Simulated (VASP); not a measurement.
These are PBEsol GGA, VASP's PBE PAW potentials (set 64) (plane waves; VASP) values and carry that method's errors.

VASP ran on this input.

**INCAR**
```
# general
SYSTEM  =  SiO2
PREC    =  Accurate
ENCUT   =  520   # plane-wave cut-off (eV)
LREAL   =  .FALSE.   # projection in real space or not
LASPH   =  .TRUE.

# electronic loop
EDIFF   =  1E-6   # SCF stop (eV)
NELM    =  100   # most electronic steps
ALGO    =  Normal   # blocked Davidson

# smearing
ISMEAR  =  0   # Gaussian
SIGMA   =  0.05

# functional
GGA     =  PS   # PBEsol

# ions
IBRION  =  2
NSW     =  60   # most ionic steps
ISIF    =  3
EDIFFG  =  -0.02   # ionic stop

# output
LWAVE   =  .FALSE.
LCHARG  =  .FALSE.
```

File POSCAR:
```
SiO2
1
    5.0871677632     0.0000000000     0.0000000000
   -2.5435838816     4.4056166418     0.0000000000
    0.0000000000     0.0000000000     5.5691980783
Si O
3 6
Direct
  0.0000000000   0.5000000000   0.3333330000
  0.5000000000   0.0000000000   0.0000000000
  0.5000000000   0.5000000000   0.6666670000
  0.5835527497   0.7917763748   0.8333330000
  0.7917763748   0.5835527497   0.5000000000
  0.2082236252   0.7917763748   0.1666670000
  0.4164472503   0.2082236252   0.8333330000
  0.2082236252   0.4164472503   0.5000000000
  0.7917763748   0.2082236252   0.1666670000
```

KPOINTS:
```
Automatic mesh
0
gamma
 5 5 4
0 0 0
```

POTCAR, in this order: Si O (PBE.64 set). Program: vasp_std.

Output

File OSZICAR:
```
       N       E                     dE             d eps       ncg     rms          rms(c)
DAV:   1     0.317818852962E+03    0.31782E+03   -0.25250E+04   878   0.151E+03
DAV:   2    -0.599555167909E+02   -0.37777E+03   -0.36762E+03  1161   0.335E+02
DAV:   3    -0.826471723445E+02   -0.22692E+02   -0.22629E+02  1020   0.936E+01
DAV:   4    -0.829594034653E+02   -0.31223E+00   -0.31175E+00  1028   0.118E+01
DAV:   5    -0.829655894289E+02   -0.61860E-02   -0.61838E-02  1005   0.164E+00    0.249E+01
DAV:   6    -0.740576609662E+02    0.89079E+01   -0.39682E+01   990   0.349E+01    0.118E+01
DAV:   7    -0.739831095515E+02    0.74551E-01   -0.89926E-01  1054   0.519E+00    0.453E+00
DAV:   8    -0.739521786744E+02    0.30931E-01   -0.45985E-02  1015   0.180E+00    0.145E+00
DAV:   9    -0.739589296482E+02   -0.67510E-02   -0.17273E-02   985   0.108E+00    0.362E-01
DAV:  10    -0.739616187276E+02   -0.26891E-02   -0.53816E-03  1010   0.403E-01    0.105E-01
DAV:  11    -0.739615103839E+02    0.10834E-03   -0.17980E-03  1015   0.252E-01    0.282E-02
DAV:  12    -0.739615173120E+02   -0.69280E-05   -0.66892E-05  1005   0.521E-02    0.193E-02
DAV:  13    -0.739615217375E+02   -0.44255E-05   -0.19771E-05  1015   0.246E-02    0.394E-03
DAV:  14    -0.739615220154E+02   -0.27793E-06   -0.59236E-07   640   0.510E-03
   1 F= -.73961522E+02 E0= -.73961522E+02  d E =-.739615E+02
```

### OUTCAR
```
------------------------ aborting loop because EDIFF is reached ----------------------------------------
  FORCE on cell =-STRESS in cart. coord.  units (eV):
  Direction    XX          YY          ZZ          XY          YZ          ZX
  --------------------------------------------------------------------------------------
  Total       -0.0380818     -0.0380818     -0.0647939      0.0000000     -0.0000000      0.0000000
  in kB       -0.4888239     -0.4888239     -0.8317055      0.0000000     -0.0000000      0.0000000
  external PRESSURE =      -0.6031178 kB  Pullay stress =       0.0000000 kB
  volume of cell :      124.82
      direct lattice vectors                 reciprocal lattice vectors
     5.087167763  0.000000000  0.000000000     0.196573034  0.113491491  0.000000000
    -2.543583882  4.405616642  0.000000000     0.000000000  0.226982981  0.000000000
     0.000000000  0.000000000  5.569198078     0.000000000  0.000000000  0.179559065
 POSITION                                       TOTAL-FORCE (eV/Angst)
 -----------------------------------------------------------------------------------
     -1.27179      2.20281      1.85640        -0.000000      0.000000     -0.000000
      2.54358      0.00000      0.00000        -0.000000      0.000000     -0.000000
      1.27179      2.20281      3.71280        -0.000000      0.000000     -0.000000
      0.95468      3.48826      4.64100         0.011169      0.006448     -0.000000
      2.54358      2.57091      2.78460         0.000000      0.012897     -0.000000
     -0.95468      3.48826      0.92820        -0.011169      0.006448     -0.000000
      1.58890      0.91735      4.64100        -0.011169     -0.006448      0.000000
      0.00000      1.83471      2.78460        -0.000000     -0.012897      0.000000
      3.49826      0.91735      0.92820         0.011169     -0.006448      0.000000
 -----------------------------------------------------------------------------------
    total drift:                                0.000000     -0.000000     -0.006951
  FREE ENERGIE OF THE ION-ELECTRON SYSTEM (eV)
  ---------------------------------------------------
  free  energy   TOTEN  =       -73.9615220154 eV

  energy  without entropy=      -73.9615220154  energy(sigma->0) =      -73.96152202

 reached required accuracy - stopping structural energy minimisation
```
(Selected blocks of OUTCAR.)

The structure comes from a computed database's SiO2 entry (P6_422, high or β-quartz); how its energy stands against other phases isn't given here. The relaxation keeps this symmetry, so small forces don't show a minimum: at low temperature quartz distorts to the α form. It was relaxed first. The start is the result of an earlier pass.
